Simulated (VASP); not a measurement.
Input:

```yaml
crystal:
  lattice:
    - [1.98900, -3.44506, 0.00000]
    - [1.98900, 3.44506, 0.00000]
    - [0.00000, 0.00000, 5.43794]
  atoms:
    - { symbol: Mn, position: [0.00000, 0.00000, 0.50000], spin: 2.8 }
    - { symbol: Mn, position: [0.00000, 0.00000, 0.00000], spin: 2.8 }
    - { symbol: Sb, position: [0.33333, 0.66667, 0.25000], spin: -0.1 }
    - { symbol: Sb, position: [0.66667, 0.33333, 0.75000], spin: -0.1 }
```

Calculation: PBEsol GGA, VASP's PBE PAW potentials (set 64) (plane waves; VASP). Numerical set-up: 480 eV cut-off, 8×8×6 Γ-centred mesh, first-order Methfessel-Paxton smearing of 0.10 eV, potentials Mn_pv Sb.

Each row applies one change to this cell, which was relaxed at other settings and keeps the small stress of the first row; at a fixed cut-off the stress holds a Pulay part, so it need not integrate to ΔE exactly. Stress is in GPa, positive when the cell is compressed.

| change | ΔE (meV/atom) | σxx | σyy | σzz | largest shear component, with its sign (GPa) | largest force (eV/Å) | moment (μB) |
|---|---|---|---|---|---|---|---|
| none | 0.0 | 0.27 | 0.27 | 0.34 | 0.00 | 0.000 | 5.58 |
| atom 1 (Mn) moved by -0.100 Å along x | 9.6 | 0.65 | 0.44 | 0.58 | -0.25 | 0.773 | 5.58 |
| atom 3 (Sb) moved by -0.025 Å along x | 0.6 | 0.29 | 0.28 | 0.36 | 0.40 | 0.207 | 5.58 |
| isotropic strain of -1.0 % | 6.2 | 2.95 | 2.95 | 2.98 | 0.00 | 0.000 | 5.36 |
| atom 2 (Mn) moved by -0.075 Å along y | 5.4 | 0.36 | 0.48 | 0.48 | -0.14 | 0.578 | 5.58 |
| atom 1 (Mn) moved by -0.150 Å along z | … | … | … | … | … | … | … |
| isotropic strain of +1.0 % | 1.4 | -1.33 | -1.33 | -0.91 | 0.00 | 0.000 | 5.94 |
| uniaxial strain of +4.0 % along z | … | … | … | … | … | … | … |

### Question
Some entries are withheld; supply them.

### Answer

- uniaxial strain of +4.0 % along z, ΔE (meV/atom): 6.9
- uniaxial strain of +4.0 % along z, σxx: -1.06
- uniaxial strain of +4.0 % along z, σyy: -1.06
- uniaxial strain of +4.0 % along z, σzz: -3.84
- uniaxial strain of +4.0 % along z, largest shear component, with its sign (GPa): 0.00
- uniaxial strain of +4.0 % along z, largest force (eV/Å): 0.000
- uniaxial strain of +4.0 % along z, moment (μB): 5.97
- atom 1 (Mn) moved by -0.150 Å along z, ΔE (meV/atom): 20.9
- atom 1 (Mn) moved by -0.150 Å along z, σxx: 1.11
- atom 1 (Mn) moved by -0.150 Å along z, σyy: 1.11
- atom 1 (Mn) moved by -0.150 Å along z, σzz: 1.35
- atom 1 (Mn) moved by -0.150 Å along z, largest shear component, with its sign (GPa): 0.00
- atom 1 (Mn) moved by -0.150 Å along z, largest force (eV/Å): 1.194
- atom 1 (Mn) moved by -0.150 Å along z, moment (μB): 5.62

The compound is MnSb in the NiAs type structure. The spin order is the one that the start imposed; others were not tried in this run.
